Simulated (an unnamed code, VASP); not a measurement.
# SnSe2 in two plane-wave programs, part 2 of 2

One calculation is typed for both programs; each brings its own data sets. How far apart do they land? The cell is taken from a series of runs on this material, whose earlier steps may have relaxed, scaled, displaced or heated it; both programs get it as it stands.

VASP 6.6.1 and the unnamed code.

So far: Starting point; the unnamed code: zone-centre phonons, PBE.

### Step 3. VASP: zone-centre phonons, PBE

Level of this step: PBE; plane waves and PAW (Sn_d, Se) (VASP).

The same cell, functional and mesh now go to VASP, with its own data sets.

Lines of VASP's logs that name or quote its potential files are left out.

File INCAR:

```
SYSTEM = SnSe2
PREC = Accurate
ENCUT = 500
EDIFF = 1E-08
NELM = 120
ISMEAR = 0
SIGMA = 0.01
LREAL = .FALSE.
ALGO = Normal
GGA = PE
NBANDS = 19
LORBIT = 11
LWAVE = .FALSE.
LCHARG = .FALSE.
ISIF = 2
IBRION = 8
LASPH = .TRUE.
GGA_COMPAT = .FALSE.
EFERMI = MIDGAP
NELMDL = -8
KPAR = 2
```

File POSCAR:

```
SnSe2
1.0
    3.8683279779      0.0000000000      0.0000000000
   -1.9341639889      3.5175738140      0.0000000000
    0.0000000000      0.0000000000     29.9272000000
Sn Se
1 2
Direct
    0.0000000000      0.0000000000      0.3341441899
    0.3340711820      0.6681423639      0.3864041830
    0.6659288180      0.3318576361      0.2818841968
```

File KPOINTS:

```
Automatic mesh
0
Gamma
9 9 1
0 0 0
```

The projector-augmented-wave data sets are Sn_d and Se (PBE family, release 64).

On the command line:

```
mpirun -np 2 vasp_std
```

Numbers of over 12 decimals in the logs are rounded to 6 here.

The program printed:

```text
[banner, memory and clock lines left out]
running    2 mpi-ranks, on    1 nodes
 distrk:  each k-point on    1 cores,    2 groups
 distr:  one band on    1 cores,    1 groups

 POSCAR found type information on POSCAR SnSe
 POSCAR found :  2 types and       3 ions
 LDA part: xc-table for (Slater+PW92), standard interpolation
 POSCAR, INCAR and KPOINTS ok, starting setup
 FFT: planning ... GRIDC
 FFT: planning ... GRID_SOFT
 FFT: planning ... GRID
 WAVECAR not read
 entering main loop
       N       E                     dE             d eps       ncg     rms          rms(c)
DAV:   1     0.170336930947E+03    0.17034E+03   -0.10153E+04  1150   0.980E+02
DAV:   2     0.852245702087E+01   -0.16181E+03   -0.15808E+03  1284   0.212E+02
DAV:   3    -0.115039732569E+02   -0.20026E+02   -0.19962E+02  1169   0.854E+01
DAV:   4    -0.120956466010E+02   -0.59167E+00   -0.59061E+00  1298   0.180E+01
DAV:   5    -0.121079335597E+02   -0.12287E-01   -0.12286E-01  1397   0.274E+00
DAV:   6    -0.121081900681E+02   -0.25651E-03   -0.25651E-03  1303   0.319E-01
DAV:   7    -0.121082005375E+02   -0.10469E-04   -0.10469E-04  1432   0.534E-02
DAV:   8    -0.121082006254E+02   -0.87926E-07   -0.87745E-07  1362   0.527E-03    0.448E+00
DAV:   9    -0.118258407055E+02    0.28236E+00   -0.66386E-01  1449   0.790E+00    0.290E+00
DAV:  10    -0.118131707639E+02    0.12670E-01   -0.22301E-01  1066   0.297E+00    0.565E-01
DAV:  11    -0.118100159081E+02    0.31549E-02   -0.24820E-02  1164   0.152E+00    0.278E-01
DAV:  12    -0.118105379149E+02   -0.52201E-03   -0.24197E-03  1095   0.330E-01    0.655E-02
DAV:  13    -0.118105577877E+02   -0.19873E-04   -0.12728E-04  1507   0.102E-01    0.311E-02
DAV:  14    -0.118106059611E+02   -0.48173E-04   -0.75352E-05  1063   0.457E-02    0.781E-03
[...]
DAV:  21    -0.118107346005E+02   -0.19525E-05   -0.19391E-08  1079   0.748E-04    0.249E-04
DAV:  22    -0.118107363047E+02   -0.17042E-05   -0.25748E-08  1006   0.482E-04    0.289E-04
DAV:  23    -0.118107366454E+02   -0.34066E-06   -0.69313E-09  1058   0.339E-04    0.169E-04
DAV:  24    -0.118107370543E+02   -0.40893E-06   -0.13801E-09   989   0.190E-04    0.445E-05
DAV:  25    -0.118107372034E+02   -0.14908E-06    0.10551E-09  1061   0.102E-04    0.301E-05
DAV:  26    -0.118107373297E+02   -0.12632E-06    0.62525E-10   934   0.884E-05    0.376E-05
DAV:  27    -0.118107373534E+02   -0.23713E-07    0.17834E-09  1012   0.439E-05    0.673E-06
DAV:  28    -0.118107373579E+02   -0.44438E-08    0.19140E-09   881   0.312E-05
   1 F= -.11810737E+02 E0= -.11810737E+02  d E =0.000000E+00
 Linear response reoptimize wavefunctions to high precision
DAV:   1    -0.118107373605E+02   -0.26780E-08    0.19190E-09  1014   0.164E-05
DAV:   2    -0.118107373605E+02    0.20009E-10    0.19231E-09   683   0.752E-06
DAV:   3    -0.118107373605E+02   -0.10914E-10    0.19347E-09   670   0.484E-06
 Linear response DOF=           6
 Linear response progress:
  Degree of freedom:   1/  6
       N       E                     dE             d eps       ncg     rms          rms(c)
RMM:   1    -0.209303106947E+00   -0.20930E+00    0.67957E-01  1144   0.127E+01
RMM:   2    -0.214436265972E+00   -0.51332E-02   -0.14513E-02  1708   0.877E-01    0.753E-02
RMM:   3    -0.214287397041E+00    0.14887E-03   -0.12659E-03  1838   0.241E-01    0.398E-02
RMM:   4    -0.214025956378E+00    0.26144E-03   -0.13082E-04  1900   0.807E-02    0.203E-02
RMM:   5    -0.213885083809E+00    0.14087E-03   -0.24116E-05  1839   0.346E-02    0.546E-03
RMM:   6    -0.213881688787E+00    0.33950E-05   -0.30020E-06  2026   0.130E-02    0.254E-03
RMM:   7    -0.213893172619E+00   -0.11484E-04   -0.47171E-07  1947   0.501E-03    0.775E-04
RMM:   8    -0.213891431253E+00    0.17414E-05   -0.12827E-07  2023   0.198E-03    0.290E-04
RMM:   9    -0.213893216091E+00   -0.17848E-05    0.43443E-08  1978   0.868E-04    0.443E-05
RMM:  10    -0.213893596147E+00   -0.38006E-06   -0.28017E-08  2129   0.381E-04    0.266E-05
RMM:  11    -0.213893728816E+00   -0.13267E-06    0.92748E-09  2051   0.178E-04    0.157E-05
RMM:  12    -0.213893788535E+00   -0.59719E-07    0.36136E-08  2112   0.935E-05    0.645E-06
RMM:  13    -0.213893801842E+00   -0.13307E-07    0.17675E-08  2051   0.519E-05    0.183E-06
RMM:  14    -0.213893792186E+00    0.96563E-08    0.11398E-08  2060   0.313E-05    0.108E-06
 first order change of Fermi-energy   0.20524E-03
 force on displaced ion       1 direction 1 :  -4.878   0.000   0.000
 Linear response progress:
  Degree of freedom:   2/  6
       N       E                     dE             d eps       ncg     rms          rms(c)
RMM:   1    -0.209854425679E+00   -0.20985E+00    0.65833E-01  1142   0.126E+01
RMM:   2    -0.215096835005E+00   -0.52424E-02   -0.14314E-02  1707   0.863E-01    0.753E-02
RMM:   3    -0.214936857681E+00    0.15998E-03   -0.12355E-03  1854   0.241E-01    0.395E-02
RMM:   4    -0.214683259601E+00    0.25360E-03   -0.13288E-04  1906   0.818E-02    0.205E-02
RMM:   5    -0.214547992618E+00    0.13527E-03   -0.24356E-05  1901   0.353E-02    0.665E-03
RMM:   6    -0.214534072050E+00    0.13921E-04   -0.35719E-06  2063   0.137E-02    0.308E-03
RMM:   7    -0.214540996357E+00   -0.69243E-05   -0.17828E-06  2023   0.543E-03    0.313E-04
RMM:   8    -0.214542616365E+00   -0.16200E-05   -0.54873E-07  2098   0.212E-03    0.140E-04
[...]
RMM:   1    -0.234603158030E+00   -0.23460E+00    0.75585E-01  1158   0.135E+01
RMM:   2    -0.238697020348E+00   -0.40939E-02   -0.16982E-02  1735   0.898E-01    0.107E-01
RMM:   3    -0.237695985215E+00    0.10010E-02   -0.19292E-03  1902   0.278E-01    0.678E-02
RMM:   4    -0.237164066870E+00    0.53192E-03   -0.25071E-04  1896   0.104E-01    0.388E-02
RMM:   5    -0.236642155233E+00    0.52191E-03   -0.17046E-04  1867   0.753E-02    0.117E-02
RMM:   6    -0.236586148711E+00    0.56007E-04   -0.31914E-05  2005   0.302E-02    0.594E-03
RMM:   7    -0.236655197894E+00   -0.69049E-04   -0.11655E-05  1940   0.127E-02    0.149E-03
RMM:   8    -0.236642764732E+00    0.12433E-04   -0.24978E-06  1973   0.570E-03    0.111E-03
RMM:   9    -0.236654072107E+00   -0.11307E-04   -0.13260E-06  1950   0.252E-03    0.175E-04
RMM:  10    -0.236655372350E+00   -0.13002E-05   -0.57269E-07  2062   0.108E-03    0.123E-04
RMM:  11    -0.236658535532E+00   -0.31632E-05    0.22731E-07  1895   0.960E-04    0.179E-04
RMM:  12    -0.236657946250E+00    0.58928E-06    0.61184E-07  2048   0.356E-04    0.146E-04
RMM:  13    -0.236656450114E+00    0.14961E-05    0.63288E-07  1942   0.307E-04    0.460E-05
RMM:  14    -0.236656152884E+00    0.29723E-06    0.17327E-07  2012   0.138E-04    0.191E-05
RMM:  15    -0.236655988702E+00    0.16418E-06    0.86194E-08  1945   0.794E-05    0.117E-05
RMM:  16    -0.236655962129E+00    0.26573E-07   -0.76822E-09  2061   0.397E-05    0.724E-06
RMM:  17    -0.236656094975E+00   -0.13285E-06   -0.32659E-09  1925   0.369E-05    0.350E-06
RMM:  18    -0.236656072904E+00    0.22071E-07    0.37885E-08  2053   0.152E-05    0.166E-06
RMM:  19    -0.236656088896E+00   -0.15991E-07    0.72119E-09  1803   0.152E-05    0.147E-06
RMM:  20    -0.236656076674E+00    0.12222E-07   -0.42048E-09  1884   0.813E-06    0.693E-07
RMM:  21    -0.236656077299E+00   -0.62454E-09   -0.37851E-09  1755   0.717E-06    0.293E-07
 first order change of Fermi-energy   0.74617E-03
 force on displaced ion       1 direction 3 :   0.000   1.002 -13.954
 Linear response progress:
  Degree of freedom:   4/  6
       N       E                     dE             d eps       ncg     rms          rms(c)
RMM:   1    -0.792381876779E-01   -0.79238E-01    0.67602E-02  3590   0.139E+00
RMM:   2    -0.789104287669E-01    0.32776E-03   -0.23420E-03  2639   0.261E-01    0.863E-02
RMM:   3    -0.791258296871E-01   -0.21540E-03   -0.17405E-04  2933   0.773E-02    0.457E-02
RMM:   4    -0.794305232942E-01   -0.30469E-03   -0.57446E-05  3035   0.462E-02    0.726E-03
RMM:   5    -0.794494177264E-01   -0.18894E-04   -0.48754E-06  3170   0.143E-02    0.343E-03
RMM:   6    -0.794427924104E-01    0.66253E-05   -0.52620E-07  3172   0.396E-03    0.123E-03
RMM:   7    -0.794482257884E-01   -0.54334E-05   -0.83132E-08  3216   0.148E-03    0.402E-04
RMM:   8    -0.794497532992E-01   -0.15275E-05    0.15531E-07  3217   0.513E-04    0.758E-05
RMM:   9    -0.794497264167E-01    0.26882E-07    0.17518E-07  3379   0.184E-04    0.166E-05
RMM:  10    -0.794496781987E-01    0.48218E-07   -0.77516E-08  3443   0.636E-05    0.753E-06
RMM:  11    -0.794497275550E-01   -0.49356E-07    0.55779E-09  3198   0.281E-05    0.300E-06
RMM:  12    -0.794497309951E-01   -0.34401E-08    0.21445E-08  3505   0.130E-05    0.112E-06
 first order change of Fermi-energy   0.83286E-05
 force on displaced ion       2 direction 1 :  -2.821  -0.002   0.001
 Linear response progress:
  Degree of freedom:   5/  6
       N       E                     dE             d eps       ncg     rms          rms(c)
RMM:   1    -0.804125167928E-01   -0.80413E-01    0.68186E-02  2202   0.138E+00
RMM:   2    -0.799138229655E-01    0.49869E-03   -0.23443E-03  1622   0.246E-01    0.850E-02
RMM:   3    -0.800997401979E-01   -0.18592E-03   -0.16887E-04  1797   0.735E-02    0.454E-02
RMM:   4    -0.803910681997E-01   -0.29133E-03   -0.65611E-05  1848   0.477E-02    0.734E-03
RMM:   5    -0.804024191300E-01   -0.11351E-04   -0.54738E-06  1967   0.154E-02    0.348E-03
RMM:   6    -0.803973373057E-01    0.50818E-05   -0.45314E-07  1940   0.413E-03    0.136E-03
RMM:   7    -0.804019541250E-01   -0.46168E-05   -0.68262E-08  1962   0.159E-03    0.420E-04
RMM:   8    -0.804045889420E-01   -0.26348E-05   -0.30589E-08  1951   0.575E-04    0.124E-04
RMM:   9    -0.804048201799E-01   -0.23124E-06   -0.35822E-09  1991   0.207E-04    0.357E-05
RMM:  10    -0.804046226119E-01    0.19757E-06    0.91555E-09  2030   0.950E-05    0.123E-05
RMM:  11    -0.804046930421E-01   -0.70430E-07   -0.10010E-07  2034   0.456E-05    0.110E-05
RMM:  12    -0.804047163521E-01   -0.23310E-07    0.25203E-09  1975   0.401E-05    0.518E-06
RMM:  13    -0.804047062574E-01    0.10095E-07    0.59536E-08  2064   0.270E-05    0.301E-06
RMM:  14    -0.804047009289E-01    0.53286E-08    0.21264E-08  1921   0.172E-05    0.205E-06
 first order change of Fermi-energy  -0.10882E-01
 force on displaced ion       2 direction 2 :  -0.000  -2.355   0.370
 Linear response progress:
  Degree of freedom:   6/  6
       N       E                     dE             d eps       ncg     rms          rms(c)
RMM:   1    -0.113063926388E+00   -0.11306E+00    0.65465E-02  2192   0.144E+00
RMM:   2    -0.111447511123E+00    0.16164E-02   -0.22872E-03  1685   0.243E-01    0.876E-02
RMM:   3    -0.111251409097E+00    0.19610E-03   -0.28602E-04  1850   0.874E-02    0.411E-02
RMM:   4    -0.111200311272E+00    0.51098E-04   -0.55030E-05  1880   0.403E-02    0.224E-02
RMM:   5    -0.111194825737E+00    0.54855E-05   -0.29306E-05  1863   0.280E-02    0.789E-03
RMM:   6    -0.111189892795E+00    0.49329E-05   -0.27114E-06  1935   0.868E-03    0.335E-03
RMM:   7    -0.111187898808E+00    0.19940E-05   -0.68562E-07  1889   0.364E-03    0.578E-04
RMM:   8    -0.111189630592E+00   -0.17318E-05    0.53574E-09  1837   0.140E-03    0.262E-04
RMM:   9    -0.111191330971E+00   -0.17004E-05   -0.85448E-09  1889   0.774E-04    0.149E-04
RMM:  10    -0.111192841844E+00   -0.15109E-05   -0.51763E-08  1817   0.606E-04    0.773E-05
RMM:  11    -0.111193983713E+00   -0.11419E-05    0.11165E-07  1957   0.403E-04    0.490E-05
RMM:  12    -0.111194626474E+00   -0.64276E-06    0.24494E-07  2013   0.252E-04    0.275E-05
RMM:  13    -0.111194568752E+00    0.57722E-07   -0.25870E-09  2090   0.843E-05    0.142E-05
RMM:  14    -0.111194575594E+00   -0.68420E-08   -0.26357E-08  1880   0.966E-05    0.780E-06
 first order change of Fermi-energy   0.12743E+00
 force on displaced ion       2 direction 3 :   0.000   0.368  -7.581
 Linear response finished
```

Hardware: 2 MPI ranks of Intel Xeon Platinum 8259CL at 2.50GHz (Skylake/Cascade Lake), shared host.

From OUTCAR (step 3):

```text
ion  position               nearest neighbor table
   1  0.000  0.000  0.334-   3 2.75   2 2.75   3 2.75   2 2.75   3 2.82   2 2.82
   2  0.334  0.668  0.386-   1 2.75   1 2.75   1 2.82
   3  0.666  0.332  0.282-   1 2.75   1 2.75   1 2.82

  LATTYP: Found a base centered orthorhombic cell.
 ALAT       =     3.8683279779
 B/A-ratio  =     1.8186533480
 C/A-ratio  =     7.7364691337

 Subroutine GETGRP returns: Found  4 space group operations
 (whereof  2 operations were pure point group operations)

The static configuration has the point symmetry C_1h.
 The point group associated with its full space group is C_2h.

 Found     25 irreducible k-points:

   k-points           NKPTS =     25   k-points in BZ     NKDIM =     25   number of bands    NBANDS=     19

   dimension x,y,z NGX =    28 NGY =   30 NGZ =  224
   dimension x,y,z NGXF=    56 NGYF=   60 NGZF=  448

   ENCUT  =  500.0 eV  36.75 Ry    6.06 a.u.   7.05  7.32 54.56*2*pi/ulx,y,z

   NELECT =      26.0000    total number of electrons

 k-points in reciprocal lattice and weights: Automatic mesh
   0.00000000  0.00000000  0.00000000       0.012
   0.11111111 -0.00000000  0.00000000       0.049
   0.22222222  0.00000000  0.00000000       0.049
   0.33333333  0.00000000  0.00000000       0.049
   0.44444444  0.00000000  0.00000000       0.049
   0.00000000  0.11111111  0.00000000       0.025
   0.11111111  0.11111111  0.00000000       0.049
   0.22222222  0.11111111  0.00000000       0.049
   0.33333333  0.11111111  0.00000000       0.049
[...]
0.00000000  0.44444444  0.00000000       0.025
   0.11111111  0.44444444  0.00000000       0.025

 average (electrostatic) potential at core
       1-110.9491       2 -61.5368       3 -61.5368

  Total       -0.4524979     -2.0880983      0.0247397     -0.0000000     -0.0020188     -0.0000000
  in kB       -1.7803056     -8.2154039      0.0973357     -0.0000000     -0.0079426     -0.0000000
  external PRESSURE =      -3.2994579 kB  Pullay stress =       0.0000000 kB

  energy-cutoff  :      500.00
  volume of cell :      407.22
      direct lattice vectors                 reciprocal lattice vectors
     3.868327978  0.000000000  0.000000000     0.258509621  0.142143428  0.000000000
    -1.934163989  3.517573814  0.000000000     0.000000000  0.284286856  0.000000000
     0.000000000  0.000000000 29.927200000     0.000000000  0.000000000  0.033414419

 POSITION                                       TOTAL-FORCE (eV/Angst)
 -----------------------------------------------------------------------------------
      0.00000      0.00000     10.00000         0.000000      0.000000      0.000000
      0.00000      2.35024     11.56400        -0.000000     -0.000637      0.011697
      1.93416      1.16733      8.43600         0.000000      0.000637     -0.011697
 -----------------------------------------------------------------------------------
    total drift:                                0.000000     -0.000000      0.000026

 Eigenvectors and eigenvalues of the dynamical matrix
 ----------------------------------------------------

   1 f  =    7.118902 THz    44.729382 2PiTHz  237.461020 cm-1    29.441401 meV
             X         Y         Z           dx          dy          dz
      0.000000  0.000000 10.000000     0.000000    0.070805   -0.752114
      0.000000  2.350240 11.563995    -0.000000   -0.043502    0.461263
      1.934164  1.167334  8.436005    -0.000000   -0.043502    0.461263

   2 f  =    5.035012 THz    31.635914 2PiTHz  167.949924 cm-1    20.823127 meV
             X         Y         Z           dx          dy          dz
      0.000000  0.000000 10.000000     0.000000    0.000000    0.000000
      0.000000  2.350240 11.563995    -0.000000   -0.032159    0.706375
      1.934164  1.167334  8.436005     0.000000    0.032159   -0.706375

   3 f  =    4.202967 THz    26.408020 2PiTHz  140.195888 cm-1    17.382067 meV
             X         Y         Z           dx          dy          dz
      0.000000  0.000000 10.000000    -0.754031   -0.000000   -0.000000
      0.000000  2.350240 11.563995     0.464455    0.000000    0.000000
      1.934164  1.167334  8.436005     0.464455    0.000000    0.000000

   4 f  =    3.460165 THz    21.740859 2PiTHz  115.418687 cm-1    14.310087 meV
             X         Y         Z           dx          dy          dz
      0.000000  0.000000 10.000000     0.000000   -0.750625   -0.070912
      0.000000  2.350240 11.563995    -0.000000    0.462474    0.043415
      1.934164  1.167334  8.436005    -0.000000    0.462474    0.043415

   5 f  =    3.137591 THz    19.714066 2PiTHz  104.658771 cm-1    12.976028 meV
             X         Y         Z           dx          dy          dz
      0.000000  0.000000 10.000000    -0.000000   -0.000000    0.000000
      0.000000  2.350240 11.563995     0.707107    0.000000    0.000000
      1.934164  1.167334  8.436005    -0.707107   -0.000000   -0.000000

   6 f  =    3.038364 THz    19.090603 2PiTHz  101.348910 cm-1    12.565658 meV
             X         Y         Z           dx          dy          dz
      0.000000  0.000000 10.000000    -0.000000    0.000000   -0.000000
      0.000000  2.350240 11.563995    -0.000000    0.706375    0.032159
      1.934164  1.167334  8.436005     0.000000   -0.706375   -0.032159

   7 f/i=    0.001224 THz     0.007689 2PiTHz    0.040820 cm-1     0.005061 meV
             X         Y         Z           dx          dy          dz
      0.000000  0.000000 10.000000    -0.000000    0.025457    0.654716
      0.000000  2.350240 11.563995    -0.000000    0.020745    0.533778
      1.934164  1.167334  8.436005    -0.000000    0.020745    0.533778

   8 f/i=    0.008496 THz     0.053382 2PiTHz    0.283394 cm-1     0.035136 meV
             X         Y         Z           dx          dy          dz
      0.000000  0.000000 10.000000    -0.000000   -0.656430    0.025352
      0.000000  2.350240 11.563995    -0.000000   -0.532724    0.020809
      1.934164  1.167334  8.436005    -0.000000   -0.532724    0.020809

   9 f/i=    0.009798 THz     0.061564 2PiTHz    0.326831 cm-1     0.040522 meV
             X         Y         Z           dx          dy          dz
      0.000000  0.000000 10.000000     0.656839   -0.000000    0.000000
      0.000000  2.350240 11.563995     0.533180   -0.000000    0.000000
      1.934164  1.167334  8.436005     0.533180   -0.000000    0.000000

 ELASTIC MODULI CONTR FROM IONIC RELAXATION (kBar)
 Direction    XX          YY          ZZ          XY          YZ          ZX
 --------------------------------------------------------------------------------
 XX         -28.6865    -29.7375    -66.3840     -0.0000      5.1504      0.0000
 YY         -29.7375    -32.1012    -67.5886     -0.0000     12.5088      0.0000
 ZZ         -66.3840    -67.5886   -154.8030     -0.0000      5.0113      0.0000
 XY          -0.0000     -0.0000     -0.0000     -1.0976      0.0000     -8.8759
 YZ           5.1504     12.5088      5.0113      0.0000    -41.2685     -0.0000
 ZX           0.0000      0.0000      0.0000     -8.8759     -0.0000    -71.7741
 --------------------------------------------------------------------------------
```

### Step 4. Side by side

Known differences besides the potentials themselves: fixed occupations in the unnamed code, narrow Gaussian smearing in VASP; the unnamed code cuts the interaction across the vacuum, VASP repeats the sheet without a dipole correction; the data sets hold 46 valence electrons in the unnamed code (on its PAW soft_1 files) and 26 in VASP; the cutoff is 420 eV in the unnamed code and 500 eV in VASP. Total energies have different zeros and are not compared.

Both answers:

| quantity | unnamed code | VASP | difference |
| --- | --- | --- | --- |
| optical mode 1 (cm⁻¹) | 101.1 | 101.3 | -0.22 % |
| optical mode 2 (cm⁻¹) | 104.6 | 104.7 | -0.05 % |
| optical mode 3 (cm⁻¹) | 115.5 | 115.4 | +0.09 % |
| optical mode 4 (cm⁻¹) | 140.3 | 140.2 | +0.07 % |
| optical mode 5 (cm⁻¹) | 167.8 | 167.9 | -0.08 % |
| optical mode 6 (cm⁻¹) | 237.0 | 237.5 | -0.19 % |

Modes are paired by rising frequency, not by their patterns, so a pair may set unlike modes beside each other; they are those without the splitting of longitudinal modes. Where the cell holds vacuum, a pressure given here is an average over it and none of the material.

### Step 5. What came out

| Item | Value |
| --- | --- |
| r.m.s. difference of the optical zone-centre modes, each program's sorted by frequency (zone-centre phonons, PBE) | 0.22 cm⁻¹ |

The r.m.s. difference of the optical zone-centre modes, each program's sorted by frequency is 0.22 cm⁻¹ (zone-centre phonons, PBE). The data sets hold unlike numbers of valence electrons (46 in the unnamed code and 26 in VASP), so part of the differences may come from the potentials. How closely two codes agree says nothing of how well the functional describes the real material.

[Lines on the potential files, build, host, timing and source positions are cut from VASP's logs without a mark.]

[Logs are printed without paths, hosts, clocks, repeated set-up lines and the standing remarks that a program may print on its own settings, such as how far it seeks lower states.]

[Hosts, paths, dates, database ids (printed as entryN), source tags and the programs' standing remarks are cut or masked in the printed files.]

[VASP runs that did not converge can be left out without a line of their own.]
